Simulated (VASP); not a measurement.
These are PBE GGA, VASP's PBE PAW potentials (set 64) (plane waves; VASP 6.6.1) values and carry that method's errors.

The input files of a VASP run:

**INCAR**
```
SYSTEM = P in layer 6 of a Ge(100) film
PREC = Normal
ENCUT = 450
EDIFF = 1E-6
NELM = 100
ALGO = Normal
LREAL = Auto
LASPH = .TRUE.
ISMEAR = 0
SIGMA = 0.05
GGA = PE
LMAXMIX = 4
LWAVE = .FALSE.
LCHARG = .FALSE.
NELMIN = 4
LDIPOL = .TRUE.
IDIPOL = 3
DIPOL = 0.5 0.5 0.5
SYMPREC = 1E-4
ISPIN = 2
NUPDOWN = 1
MAGMOM = 60*0.0167
LORBIT = 11
LVHAR = .TRUE.
```

KPOINTS:
```
K-points
0
Gamma
 3 3 1
0 0 0
```

File POSCAR:
```
P in layer 6 of a Ge(100) film
1
    8.1458700000     0.0000000000     0.0000000000
    0.0000000000     8.1458700000     0.0000000000
    0.0000000000     0.0000000000    31.3220000000
Ge P H
43 1 16
Direct
  0.0001094803   0.9999945800   0.2704318742
  0.2500146307   0.0000022951   0.3156311670
  0.2499479564   0.2497957820   0.3618698675
  0.0019289669   0.2511203751   0.4081267591
  0.0040758212   0.0002848937   0.4548928989
  0.2503925179   0.2487508504   0.5456715231
  0.9986970186   0.2482632647   0.5919404224
  0.0001350048   0.9999591501   0.6382094061
  0.2500091467   0.0000058283   0.6843819904
  0.2499957268   0.2499647548   0.7295794349
  0.0005696027   0.5000072173   0.2704473329
  0.2500477576   0.4999971104   0.3157217548
  0.2499465069   0.7502052770   0.3618556460
  0.0020458176   0.7488549051   0.4081420525
  0.9993791870   0.4999475217   0.4539485040
  0.2500270953   0.5001797943   0.4991313476
  0.2503285770   0.7527437115   0.5454680848
  0.9988299841   0.7517571494   0.5919187705
  0.0014743665   0.5000075050   0.6379664437
  0.2500648545   0.4999954676   0.6845128048
  0.2499956695   0.7500340771   0.7295778314
  0.4999007451   0.9999946013   0.2704295872
  0.7499994226   0.0000390685   0.3154911642
  0.7500127631   0.2481225939   0.3621251473
  0.4980946752   0.2512857057   0.4081164881
  0.4979862597   0.0002586171   0.4546120408
  0.7503048676   0.9999445113   0.5008529922
  0.7499257409   0.2504767189   0.5459116578
  0.5013107329   0.2485270789   0.5919842546
  0.4998785679   0.9999606647   0.6381855884
  0.7500018602   0.0000295996   0.6842921870
  0.7498716942   0.2495296642   0.7295409177
  0.4994189101   0.5000070159   0.2704415083
  0.7499887359   0.4999647079   0.3156816210
  0.7499407435   0.7519421510   0.3621255091
  0.4979367967   0.7487038195   0.4081314703
  0.5006344100   0.4999459174   0.4539816900
  0.7500197896   0.5000100716   0.5000209617
  0.7499272602   0.7495260313   0.5459335677
  0.5011782872   0.7514990918   0.5919618482
  0.4986609007   0.4999727124   0.6379790891
  0.7499557180   0.4999917234   0.6843343539
  0.7498719891   0.7504548682   0.7295369494
  0.2507426690   0.0003828556   0.5001920187
  0.9999415328   0.1495748200   0.2396706810
  0.9999390660   0.8504208314   0.2396690572
  0.3992350533   0.2500580923   0.7603282905
  0.1007686177   0.2500616679   0.7603309888
  0.9998321048   0.6496348720   0.2396772874
  0.9998291017   0.3503734026   0.2396807059
  0.3992348125   0.7499414533   0.7603276054
  0.1007687122   0.7499379412   0.7603303745
  0.5000689308   0.1495748953   0.2396696640
  0.5000714385   0.8504208920   0.2396681093
  0.8992942143   0.2501587280   0.7603233585
  0.6007280454   0.2501639830   0.7603184337
  0.5001832746   0.6496319629   0.2396755986
  0.5001860787   0.3503758075   0.2396788720
  0.8992960237   0.7498449183   0.7603222615
  0.6007267648   0.7498394314   0.7603171828
```

POTCAR, in this order: Ge P H (PBE.64 set). Program: vasp_std. Read from the step before: WAVECAR.

What VASP printed:

File OUTCAR:
```
 ion  position               nearest neighbor table
   1  0.000  1.000  0.270-  46 1.55  45 1.55  23 2.48   2 2.48
   2  0.250  0.000  0.316-  22 2.48   1 2.48  13 2.50   3 2.50
   3  0.250  0.250  0.362-   4 2.49  25 2.49   2 2.50  12 2.50
   4  0.002  0.251  0.408-  15 2.48   3 2.49  24 2.51   5 2.51
   5  0.004  0.000  0.455-  44 2.46   4 2.51  14 2.52  27 2.52
   6  0.250  0.249  0.546-  44 2.47  29 2.51   7 2.51  16 2.51
   7  0.999  0.248  0.592-  28 2.49   8 2.49  19 2.51   6 2.51
   8  0.000  1.000  0.638-  18 2.49   7 2.49   9 2.50  31 2.50
   9  0.250  0.000  0.684-  10 2.48  21 2.48   8 2.50  30 2.50
  10  0.250  0.250  0.730-  48 1.55  47 1.55  20 2.48   9 2.48
  11  0.001  0.500  0.270-  50 1.55  49 1.55  12 2.48  34 2.48
  12  0.250  0.500  0.316-  33 2.48  11 2.48  13 2.50   3 2.50
  13  0.250  0.750  0.362-  14 2.49  36 2.49   2 2.50  12 2.50
  14  0.002  0.749  0.408-  15 2.48  13 2.49  35 2.51   5 2.52
  15  0.999  0.500  0.454-   4 2.48  14 2.48  16 2.48  38 2.49
  16  0.250  0.500  0.499-  37 2.48  15 2.48   6 2.51  17 2.52
  17  0.250  0.753  0.545-  44 2.47  40 2.51  18 2.51  16 2.52
  18  0.999  0.752  0.592-  39 2.49   8 2.49  19 2.51  17 2.51
  19  0.001  0.500  0.638-  20 2.50   7 2.51  18 2.51  42 2.51
  20  0.250  0.500  0.685-  10 2.48  21 2.48  41 2.50  19 2.50
  21  0.250  0.750  0.730-  52 1.55  51 1.55  20 2.48   9 2.48
  22  0.500  1.000  0.270-  54 1.55  53 1.55  23 2.48   2 2.48
  23  0.750  0.000  0.315-  22 2.48   1 2.48  24 2.49  35 2.49
  24  0.750  0.248  0.362-  23 2.49  25 2.51   4 2.51  34 2.51
  25  0.498  0.251  0.408-  37 2.48   3 2.49  24 2.51  26 2.51
  26  0.498  0.000  0.455-  44 2.47  25 2.51  36 2.51  27 2.51
  27  0.750  1.000  0.501-  39 2.48  28 2.48  26 2.51   5 2.52
  28  0.750  0.250  0.546-  27 2.48  29 2.49   7 2.49  38 2.49
  29  0.501  0.249  0.592-  28 2.49  30 2.49  41 2.50   6 2.51
  30  0.500  1.000  0.638-  40 2.49  29 2.49   9 2.50  31 2.50
  31  0.750  0.000  0.684-  32 2.48  43 2.48   8 2.50  30 2.50
  32  0.750  0.250  0.730-  56 1.55  55 1.55  31 2.48  42 2.48
  33  0.499  0.500  0.270-  58 1.55  57 1.55  12 2.48  34 2.48
  34  0.750  0.500  0.316-  11 2.48  33 2.48  24 2.51  35 2.52
  35  0.750  0.752  0.362-  23 2.49  36 2.51  14 2.51  34 2.52
  36  0.498  0.749  0.408-  37 2.48  13 2.49  35 2.51  26 2.51
  37  0.501  0.500  0.454-  25 2.48  16 2.48  36 2.48  38 2.49
  38  0.750  0.500  0.500-  28 2.49  39 2.49  37 2.49  15 2.49
  39  0.750  0.750  0.546-  27 2.48  40 2.49  18 2.49  38 2.49
  40  0.501  0.751  0.592-  39 2.49  30 2.49  41 2.51  17 2.51
  41  0.499  0.500  0.638-  20 2.50  29 2.50  40 2.51  42 2.51
  42  0.750  0.500  0.684-  43 2.48  32 2.48  41 2.51  19 2.51
  43  0.750  0.750  0.730-  60 1.55  59 1.55  31 2.48  42 2.48
  44  0.251  0.000  0.500-   5 2.46  17 2.47  26 2.47   6 2.47
  45  1.000  0.150  0.240-   1 1.55
  46  1.000  0.850  0.240-   1 1.55
  47  0.399  0.250  0.760-  10 1.55
  48  0.101  0.250  0.760-  10 1.55
  49  1.000  0.650  0.240-  11 1.55
  50  1.000  0.350  0.240-  11 1.55
  51  0.399  0.750  0.760-  21 1.55
  52  0.101  0.750  0.760-  21 1.55
  53  0.500  0.150  0.240-  22 1.55
  54  0.500  0.850  0.240-  22 1.55
  55  0.899  0.250  0.760-  32 1.55
  56  0.601  0.250  0.760-  32 1.55
  57  0.500  0.650  0.240-  33 1.55
  58  0.500  0.350  0.240-  33 1.55
  59  0.899  0.750  0.760-  43 1.55
  60  0.601  0.750  0.760-  43 1.55
  LATTYP: Found a simple tetragonal cell.
 ALAT       =     8.1458700000
 C/A-ratio  =     3.8451387022
 Subroutine PRICEL returns:
 Original cell was already a primitive cell.
 Subroutine GETGRP returns: Found  1 space group operations
The static configuration has the point symmetry C_1 .
The dynamic configuration has the point symmetry C_1 .
The overall configuration has the point symmetry C_1 .
 Subroutine INISYM returns: Found  1 space group operations
 Subroutine IBZKPT returns following result:
 Found      5 irreducible k-points:

 Following reciprocal coordinates:
...
```

OSZICAR:
```
       N       E                     dE             d eps       ncg     rms          rms(c)
DAV:   1    -0.246786477530E+03   -0.24679E+03   -0.95206E-05  3688   0.655E-02    0.107E-02
DAV:   2    -0.246786456762E+03    0.20768E-04   -0.15115E-04  3600   0.106E-01    0.973E-03
DAV:   3    -0.246786429303E+03    0.27458E-04   -0.28043E-05  3256   0.472E-02    0.234E-03
DAV:   4    -0.246786428890E+03    0.41397E-06   -0.11071E-05  2992   0.705E-03    0.231E-03
DAV:   5    -0.246786428771E+03    0.11857E-06   -0.12827E-06  1952   0.253E-03
   1 F= -.24678643E+03 E0= -.24678643E+03  d E =-.478227E-05  mag=     1.0000
```

File OUTCAR:
```
------------------------ aborting loop because EDIFF is reached ----------------------------------------
  FORCE on cell =-STRESS in cart. coord.  units (eV):
  Direction    XX          YY          ZZ          XY          YZ          ZX
  --------------------------------------------------------------------------------------
  Total       11.7604057     11.3475695     -3.7076595      0.0005167     -0.0716743      0.0257227
  in kB        9.0658483      8.7476017     -2.8581564      0.0003983     -0.0552522      0.0198291
  external PRESSURE =       4.9850979 kB  Pullay stress =       0.0000000 kB
  volume of cell :     2078.38
      direct lattice vectors                 reciprocal lattice vectors
     8.145870000  0.000000000  0.000000000     0.122761596  0.000000000  0.000000000
     0.000000000  8.145870000  0.000000000     0.000000000  0.122761596  0.000000000
     0.000000000  0.000000000 31.322000000     0.000000000  0.000000000  0.031926441
 POSITION                                       TOTAL-FORCE (eV/Angst)
 -----------------------------------------------------------------------------------
      0.00089      8.14583      8.47047         0.001470      0.000398     -0.015915
      2.03659      0.00002      9.88620         0.000670      0.000342      0.015890
      2.03604      2.03480     11.33449         0.001522      0.012379     -0.100226
      0.01571      2.04559     12.78335        -0.010009     -0.071864      0.000294
      0.03320      0.00232     14.24816        -0.064839     -0.025513     -0.026529
      2.03966      2.02629     17.09152        -0.019736     -0.057929     -0.103650
      8.13526      2.02232     18.54076         0.037560      0.016349      0.010187
      0.00110      8.14554     19.99000        -0.028590      0.007017      0.092530
      2.03654      0.00005     21.43621         0.001993     -0.000200      0.003698
      2.03643      2.03618     22.85189         0.001354     -0.003860     -0.031808
      0.00464      4.07299      8.47095        -0.011813     -0.000562     -0.012843
      2.03686      4.07291      9.88904        -0.001469     -0.000662      0.013401
      2.03603      6.11107     11.33404        -0.000221     -0.013472     -0.100791
      0.01666      6.10007     12.78383        -0.015247      0.087940      0.008894
      8.14081      4.07251     14.21858         0.006631      0.005138     -0.022494
      2.03669      4.07440     15.63379        -0.000954      0.025632     -0.015686
      2.03914      6.13175     17.08515        -0.011094     -0.041717     -0.035308
      8.13634      6.12372     18.54008         0.043681     -0.011821     -0.000808
      0.01201      4.07300     19.98238        -0.003804      0.000482     -0.014466
      2.03700      4.07290     21.44031        -0.000624     -0.000628      0.015673
      2.03643      6.10968     22.85184         0.001629      0.003653     -0.031855
      4.07213      8.14583      8.47040         0.000161      0.000855     -0.016098
      6.10940      0.00032      9.88181        -0.000420     -0.000611     -0.012341
      6.10951      2.02117     11.34248        -0.000246      0.000485      0.026104
      4.05741      2.04694     12.78302         0.011734     -0.060841     -0.020045
      4.05653      0.00211     14.23936        -0.001768     -0.007345     -0.000588
      6.11189      8.14542     15.68772         0.029787      0.006228     -0.022326
      6.10880      2.04035     17.09904         0.003597      0.032517      0.035306
      4.08361      2.02447     18.54213        -0.023106     -0.015149      0.014504
      4.07195      8.14555     19.98925         0.022932      0.007063      0.097516
      6.10942      0.00024     21.43340        -0.003175     -0.001547      0.018954
      6.10836      2.03264     22.85068         0.017796      0.012448     -0.029662
      4.06820      4.07299      8.47077         0.014260     -0.001095     -0.013743
      6.10931      4.07265      9.88778         0.004351      0.004254      0.087556
      6.10892      6.12522     11.34250         0.001304     -0.003145      0.032993
      4.05613      6.09884     12.78349         0.021573      0.074798     -0.016201
      4.07810      4.07249     14.21961        -0.004167      0.009596     -0.037137
      6.10956      4.07302     15.66166         0.003403      0.001323     -0.012492
      6.10881      6.10554     17.09973         0.003516     -0.035441      0.040085
      4.08253      6.12161     18.54143        -0.028309      0.017921      0.007595
      4.06203      4.07271     19.98278        -0.007757      0.004434      0.003160
      6.10904      4.07287     21.43472         0.006922      0.002787     -0.037530
      6.10836      6.11311     22.85056         0.017513     -0.011763     -0.030166
      2.04252      0.00312     15.66701         0.024140      0.035295      0.023669
      8.14539      1.21842      7.50697         0.001367      0.019789      0.050700
      8.14537      6.92742      7.50691         0.001070     -0.020307      0.050887
      3.25212      2.03694     23.81500         0.049126     -0.000882     -0.020686
      0.82085      2.03697     23.81509        -0.050328     -0.000310     -0.020966
      8.14450      5.29184      7.50717        -0.000670      0.015565      0.052271
      8.14448      2.85410      7.50728        -0.000301     -0.016400      0.051634
      3.25211      6.10893     23.81498         0.048988      0.000353     -0.020960
      0.82085      6.10890     23.81507        -0.050195     -0.000297     -0.021338
      4.07350      1.21842      7.50693        -0.001035      0.019914      0.050184
      4.07352      6.92742      7.50688        -0.000596     -0.020493      0.050474
      7.32553      2.03776     23.81485         0.030519      0.002525     -0.036358
      4.89345      2.03780     23.81469        -0.051782      0.001929     -0.019399
      4.07443      5.29182      7.50712         0.001729      0.016692      0.051745
      4.07445      2.85412      7.50722         0.001221     -0.017447      0.051003
      7.32555      6.10814     23.81481         0.029747     -0.002739     -0.036778
      4.89344      6.10809     23.81465        -0.051015     -0.002063     -0.019713
 -----------------------------------------------------------------------------------
    total drift:                               -0.017726      0.013644     -0.347188
  FREE ENERGIE OF THE ION-ELECTRON SYSTEM (eV)
  ---------------------------------------------------
  free  energy   TOTEN  =      -246.7864287710 eV

  energy  without entropy=     -246.7864239887  energy(sigma->0) =     -246.78642638

 total charge

# of ion       s       p       d       tot
------------------------------------------
    1        1.103   1.362   0.081   2.545
    2        1.124   1.232   0.053   2.408
    3        1.131   1.214   0.055   2.400
    4        1.136   1.205   0.054   2.396
    5        1.149   1.150   0.058   2.357
    6        1.149   1.151   0.058   2.358
    7        1.136   1.205   0.054   2.395
    8        1.131   1.213   0.055   2.399
    9        1.124   1.232   0.053   2.408
   10        1.103   1.364   0.081   2.547
   11        1.103   1.360   0.080   2.543
   12        1.124   1.232   0.053   2.409
   13        1.131   1.214   0.055   2.401
   14        1.136   1.204   0.054   2.394
   15        1.136   1.217   0.056   2.409
   16        1.143   1.199   0.054   2.396
   17        1.149   1.151   0.058   2.358
   18        1.136   1.204   0.054   2.395
   19        1.134   1.198   0.053   2.385
   20        1.122   1.235   0.053   2.410
   21        1.103   1.364   0.081   2.547
   22        1.103   1.362   0.081   2.545
   23        1.122   1.235   0.053   2.411
   24        1.134   1.197   0.053   2.384
...
```
(Selected blocks of OUTCAR.)

This is a single-point run at fixed geometry. Its electronic loop converged, but the atoms are not fully relaxed: forces of up to 0.12 eV/Å remain.

The cell is a thin slab with vacuum, built from Ge (diamond).
